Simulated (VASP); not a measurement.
Computed with PBEsol GGA, VASP's PBE PAW potentials (set 64) (plane waves; VASP).

Input for VASP

File KPOINTS:
```
Automatic mesh
0
Gamma
3 3 3
0 0 0
```

**INCAR**
```
! general
SYSTEM =CsGeBr3
PREC   =Accurate
ENCUT  =300
LREAL  =F
LASPH  =T

! electronic loop
EDIFF  =1E-6
NELM   =100
ALGO   =Normal
LMAXMIX=4

! smearing
ISMEAR =-1
SIGMA  =0.05

! functional
GGA    =PS

! ions
ISIF   =2

! output
LWAVE  =F
LCHARG =F
```

**POSCAR**
```
CsGeBr3
1
    3.9692850000     2.2916680000     3.3349700000
   -3.9692850000     2.2916680000     3.3349700000
    0.0000000000    -4.5833360000     3.3349700000
Cs Ge Br
1 1 3
Direct
 -0.0104600000  -0.0036280000  -0.0026050000
  0.4808370000   0.4858960000   0.4790740000
  0.0212910000   0.4989180000   0.5025060000
  0.5127240000   0.0285200000   0.5146840000
  0.5135790000   0.5082630000   0.0243110000
```

POTCAR, in this order: Cs_sv Ge_d Br (PBE.64 set). Program: vasp_std.

At this cut-off the stress carries a Pulay error, which pulls relaxed volumes low.

Q: Predict the energy per atom (σ→0), pressure, largest force.

A: 
| Property | Result |
|---|---|
| energy per atom (σ→0) | -3.420 eV/atom |
| pressure | -1.63 GPa |
| largest force | 0.00156 Ha/bohr |

**OSZICAR**
```
...
DAV:   7    -0.170949736146E+02    0.21874E-01   -0.25210E-01   920   0.240E+00    0.102E+00
DAV:   8    -0.170975043736E+02   -0.25308E-02   -0.34174E-02   888   0.152E+00    0.153E-01
DAV:   9    -0.170979540492E+02   -0.44968E-03   -0.33842E-03   904   0.507E-01    0.640E-02
DAV:  10    -0.170981328660E+02   -0.17882E-03   -0.38455E-04   864   0.117E-01    0.375E-02
DAV:  11    -0.170981837872E+02   -0.50921E-04   -0.10684E-04   888   0.752E-02    0.887E-03
DAV:  12    -0.170981859807E+02   -0.21935E-05   -0.13002E-05   904   0.223E-02    0.520E-03
DAV:  13    -0.170981866274E+02   -0.64676E-06   -0.11378E-06   520   0.715E-03
   1 F= -.17098187E+02 E0= -.17098187E+02  d E =-.229472E-10
```

The structure comes from a computed database's CsGeBr3 entry (R3m); how it stands against other phases isn't given here. The cell was not relaxed at this level, atoms are displaced from their ideal sites.
